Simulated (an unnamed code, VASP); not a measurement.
## Cross-check of Ga2S3 (alpha-Ga2S3 ferroelectric layer bilayer, AB) between VASP and the unnamed code

One calculation is typed for both programs; each brings its own data sets. How far apart do they land? The cell is taken from a series of runs on this material, whose earlier steps may have relaxed, scaled, displaced or heated it; both programs get it as it stands.

Calculated with the unnamed code; plane waves, with VASP 6.6.1 beside it; PBE with D3(BJ).

### 1. The starting structure

The cell holds 10 atoms: 6 S and 4 Ga. Cell: a = 3.604 Å, b = 3.604 Å, c = 32.954 Å, α = 90.0°, β = 90.0°, γ = 120.0°. Vacuum lies along c.

As a file:

```xyz
10
Lattice="3.6044 0.0000 0.0000 -1.8022 3.1215 0.0000 0.0000 0.0000 32.9544" Properties=species:S:1:pos:R:3
S     3.6044    0.0000    9.0000
S     0.0000    2.0810   12.2636
S     3.6044    0.0000   14.9391
S     1.8022    1.0405   18.0167
S     3.6044    0.0000   21.2738
S     1.8022    1.0405   23.9544
Ga    0.0000    2.0810   10.0607
Ga    1.8022    1.0405   13.7959
Ga    3.6044    0.0000   19.0714
Ga    0.0000    2.0810   22.8073
```

### 2. VASP: single point, PBE with D3(BJ)

A single point takes one fixed geometry, so differences don't come from the geometry; what else differs is listed under the comparison.

Lines of VASP's logs that name or quote its potential files are left out.

Input file INCAR:

```
SYSTEM = Ga2S3
PREC = Accurate
ENCUT = 400
EDIFF = 1E-06
NELM = 120
ISMEAR = -1
SIGMA = 0.02585
LREAL = .FALSE.
ALGO = Normal
GGA = PE
IVDW = 12
NBANDS = 54
LORBIT = 11
LWAVE = .FALSE.
LCHARG = .FALSE.
ISIF = 2
LDIPOL = .TRUE.
IDIPOL = 3
DIPOL = 0.5 0.5 0.501
LVHAR = .TRUE.
LASPH = .TRUE.
GGA_COMPAT = .FALSE.
EFERMI = MIDGAP
NELMDL = -8
KPAR = 2
```

Input file POSCAR:

```
Ga2S3
1.0
    3.6043775494      0.0000000000      0.0000000000
   -1.8021887747      3.1214825226      0.0000000000
    0.0000000000      0.0000000000     32.9544235331
S Ga
6 4
Direct
    1.0000000000      0.0000000000      0.2731044587
    0.3333333333      0.6666666667      0.3721382151
    1.0000000000      0.0000000000      0.4533246556
    0.6666666666      0.3333333334      0.5467146528
    1.0000000000      0.0000000000      0.6455531614
    0.6666666666      0.3333333334      0.7268955413
    0.3333333333      0.6666666667      0.3052919813
    0.6666666666      0.3333333334      0.4186362369
    1.0000000000      0.0000000000      0.5787199158
    0.3333333333      0.6666666667      0.6920876169
```

Input file KPOINTS:

```
Automatic mesh
0
Gamma
18 18 1
0 0 0
```

Potentials, in the order of the species: S and Ga_d (PBE family, release 64).

Command:

```sh
mpirun -np 2 vasp_std
```

Numbers of over 12 decimals in the logs are rounded to 6 here.

Output:

```text
[banner, memory and clock lines left out]
running    2 mpi-ranks, on    1 nodes
 distrk:  each k-point on    1 cores,    2 groups
 distr:  one band on    1 cores,    1 groups

 POSCAR found type information on POSCAR S Ga
 POSCAR found :  2 types and      10 ions
 LDA part: xc-table for (Slater+PW92), standard interpolation
 POSCAR, INCAR and KPOINTS ok, starting setup
 FFT: planning ... GRIDC
 FFT: planning ... GRID_SOFT
 FFT: planning ... GRID
 WAVECAR not read
 entering main loop
       N       E                     dE             d eps       ncg     rms          rms(c)
DAV:   1     0.806347222063E+03    0.80635E+03   -0.34311E+04  4266   0.156E+03
DAV:   2     0.952806644235E+02   -0.71107E+03   -0.68734E+03  4730   0.421E+02
DAV:   3    -0.329550386415E+02   -0.12824E+03   -0.12552E+03  4844   0.160E+02
DAV:   4    -0.437955199212E+02   -0.10840E+02   -0.10765E+02  5578   0.476E+01
DAV:   5    -0.440754882219E+02   -0.27997E+00   -0.27949E+00  5530   0.783E+00
DAV:   6    -0.440840927448E+02   -0.86045E-02   -0.86019E-02  6030   0.142E+00
DAV:   7    -0.440843438020E+02   -0.25106E-03   -0.25102E-03  5548   0.230E-01
DAV:   8    -0.440843505306E+02   -0.67285E-05   -0.67284E-05  6006   0.352E-02    0.150E+01
DAV:   9    -0.422407026480E+02    0.18436E+01   -0.30418E+00  6264   0.370E+01    0.113E+01
DAV:  10    -0.423648346509E+02   -0.12413E+00   -0.49390E+00  5170   0.126E+01    0.279E+00
DAV:  11    -0.422398595430E+02    0.12498E+00   -0.90176E-01  5120   0.912E+00    0.194E+00
DAV:  12    -0.422249505575E+02    0.14909E-01   -0.34825E-01  6056   0.488E+00    0.117E+00
DAV:  13    -0.422223133791E+02    0.26372E-02   -0.80992E-02  4578   0.189E+00    0.522E-01
DAV:  14    -0.422235884615E+02   -0.12751E-02   -0.18120E-02  4938   0.663E-01    0.385E-01
[...]
DAV:  21    -0.422240029227E+02   -0.85511E-04   -0.19394E-05  5022   0.157E-02    0.232E-02
DAV:  22    -0.422240153396E+02   -0.12417E-04   -0.14285E-06  3572   0.606E-03    0.211E-02
DAV:  23    -0.422240507323E+02   -0.35393E-04   -0.26374E-06  3450   0.737E-03    0.812E-03
DAV:  24    -0.422241298541E+02   -0.79122E-04   -0.48277E-06  3530   0.898E-03    0.502E-03
DAV:  25    -0.422241560629E+02   -0.26209E-04   -0.11835E-06  3560   0.507E-03    0.351E-03
DAV:  26    -0.422241695736E+02   -0.13511E-04   -0.46433E-07  3122   0.295E-03    0.273E-03
DAV:  27    -0.422241787394E+02   -0.91658E-05   -0.46998E-07  3198   0.341E-03    0.160E-03
DAV:  28    -0.422241795244E+02   -0.78494E-06   -0.22980E-07  3022   0.266E-03
   1 F= -.44901838E+02 E0= -.44901833E+02  d E =-.966122E-05
```

Parts of OUTCAR (step 2):

```text
ion  position               nearest neighbor table
   1  0.000  0.000  0.273-   7 2.34   7 2.34   7 2.34
   2  0.333  0.667  0.372-   7 2.20   8 2.58   8 2.58   8 2.58
   3  0.000  0.000  0.453-   8 2.37   8 2.37   8 2.37
   4  0.667  0.333  0.547-   9 2.33   9 2.33   9 2.33
   5  0.000  0.000  0.646-   9 2.20  10 2.58  10 2.58  10 2.58
   6  0.667  0.333  0.727-  10 2.38  10 2.38  10 2.38
   7  0.333  0.667  0.305-   2 2.20   1 2.34   1 2.34   1 2.34
   8  0.667  0.333  0.419-   3 2.37   3 2.37   3 2.37   2 2.58   2 2.58   2 2.58
   9  0.000  0.000  0.579-   5 2.20   4 2.33   4 2.33   4 2.33
  10  0.333  0.667  0.692-   6 2.38   6 2.38   6 2.38   5 2.58   5 2.58   5 2.58

  LATTYP: Found a hexagonal cell.
 ALAT       =     3.6043775494
 C/A-ratio  =     9.1428889126

 Subroutine GETGRP returns: Found  6 space group operations
 (whereof  6 operations were pure point group operations)

The static configuration has the point symmetry C_3v.

 Found     37 irreducible k-points:

   k-points           NKPTS =     37   k-points in BZ     NKDIM =     37   number of bands    NBANDS=     54

   dimension x,y,z NGX =    24 NGY =   24 NGZ =  216
   dimension x,y,z NGXF=    48 NGYF=   48 NGZF=  432

   ENCUT  =  400.0 eV  29.40 Ry    5.42 a.u.   5.88  5.88 53.74*2*pi/ulx,y,z

   NELECT =      88.0000    total number of electrons

 k-points in reciprocal lattice and weights: Automatic mesh
   0.00000000  0.00000000  0.00000000       0.003
   0.05555556  0.00000000  0.00000000       0.019
   0.11111111  0.00000000  0.00000000       0.019
   0.16666667  0.00000000  0.00000000       0.019
   0.22222222  0.00000000  0.00000000       0.019
   0.27777778 -0.00000000  0.00000000       0.019
   0.33333333  0.00000000  0.00000000       0.019
   0.38888889  0.00000000  0.00000000       0.019
   0.44444444  0.00000000  0.00000000       0.019
[...]
0.33333333  0.27777778  0.00000000       0.037
   0.33333333  0.33333333  0.00000000       0.006

 dipolmoment           0.000000      0.000000      0.179177 electrons x Angstroem

 average (electrostatic) potential at core
       1 -93.0530       2 -91.9562       3 -91.6021       4 -91.6686       5 -90.5415
       6 -90.1637       7 -71.8460       8 -70.9222       9 -70.4478      10 -69.4969

 E-fermi :   0.3154

 k-point     1 :       0.0000    0.0000    0.0000
  band No.  band energies     occupation
    ...
     40      -0.9442      2.00000
     41      -0.2051      2.00000
     42      -0.2051      2.00000
     43      -0.0920      2.00000
     44      -0.0920      2.00000
     45       0.4962      0.00183
     46       1.7016      0.00000
     47       2.1648      0.00000
     48       3.1464      0.00000
     49       3.2527      0.00000
    ...

 k-point     2 :       0.0556    0.0000    0.0000
  band No.  band energies     occupation
    ...
     40      -0.9405      2.00000
     41      -0.5208      2.00000
     42      -0.3775      2.00000
     43      -0.1440      2.00000
     44       0.0139      1.99998
     45       0.6857      0.00000
     46       1.8885      0.00000
     47       2.3102      0.00000
     48       3.2996      0.00000
     49       3.3913      0.00000
    ...

 k-point     3 :       0.1111    0.0000    0.0000
  band No.  band energies     occupation
    ...
     40      -1.2290      2.00000
     41      -0.8570      2.00000
     42      -0.6408      2.00000
     43      -0.4174      2.00000
     44       0.0904      1.99967
     45       1.0772      0.00000
     46       2.2125      0.00000
     47       2.5891      0.00000
     48       3.1657      0.00000
     49       3.6301      0.00000
    ...

 Edisp (eV)   -2.67766

  Total      -0.24550    -0.24550    -0.28767     0.00000     0.00000     0.00000
  in kB      -1.06085    -1.06085    -1.24310     0.00000     0.00000     0.00000
  external pressure =       -1.12 kB  Pullay stress =        0.00 kB

  energy-cutoff  :      400.00
  volume of cell :      370.77
      direct lattice vectors                 reciprocal lattice vectors
     3.604377549  0.000000000  0.000000000     0.277440414  0.160180298  0.000000000
    -1.802188775  3.121482523  0.000000000     0.000000000  0.320360596  0.000000000
     0.000000000  0.000000000 32.954423533     0.000000000  0.000000000  0.030344940

 POSITION                                       TOTAL-FORCE (eV/Angst)
 -----------------------------------------------------------------------------------
      0.00000      0.00000      9.00000        -0.000000      0.000000     -0.007681
     -0.00000      2.08099     12.26360         0.000000      0.000000     -0.038759
      0.00000      0.00000     14.93905         0.000000      0.000000     -0.002635
      1.80219      1.04049     18.01667        -0.000000      0.000000     -0.009936
      0.00000      0.00000     21.27383         0.000000      0.000000     -0.039364
      1.80219      1.04049     23.95442         0.000000     -0.000000     -0.002897
     -0.00000      2.08099     10.06072         0.000000     -0.000000      0.028533
      1.80219      1.04049     13.79592        -0.000000      0.000000      0.020208
      0.00000      0.00000     19.07138        -0.000000      0.000000      0.033445
     -0.00000      2.08099     22.80735        -0.000000      0.000000      0.019086
 -----------------------------------------------------------------------------------
    total drift:                                0.000003      0.000002     -0.002231

  FREE ENERGIE OF THE ION-ELECTRON SYSTEM (eV)
  ---------------------------------------------------
  free  energy   TOTEN  =       -44.9018375417 eV

  energy  without entropy=      -44.9018278805  energy(sigma->0) =      -44.90183271

 vacuum level on the upper side and lower side of the slab         6.895         4.014

 total charge
# of ion       s       p       d       tot
------------------------------------------
    1        1.345   2.382   0.000   3.727
    2        1.345   2.399   0.000   3.744
    3        1.354   2.363   0.000   3.717
    4        1.346   2.383   0.000   3.730
    5        1.345   2.399   0.000   3.744
    6        1.353   2.361   0.000   3.714
    7        0.833   0.778  10.058  11.669
    8        0.778   0.673  10.064  11.515
    9        0.834   0.781  10.058  11.672
   10        0.777   0.671  10.064  11.512
--------------------------------------------------
tot         11.310  17.189  40.244  68.743

[... 3 further parts left out ...]
```

[end of part 1 of 2]

[Lines on the potential files, build, host, timing and source positions are cut from VASP's logs without a mark.]

[Logs are printed without paths, hosts, clocks, repeated set-up lines and the standing remarks that a program may print on its own settings, such as how far it seeks lower states.]

[Hosts, paths, dates, database ids (printed as entryN), source tags and the programs' standing remarks are cut or masked in the printed files.]

[VASP runs that did not converge can be left out without a line of their own.]
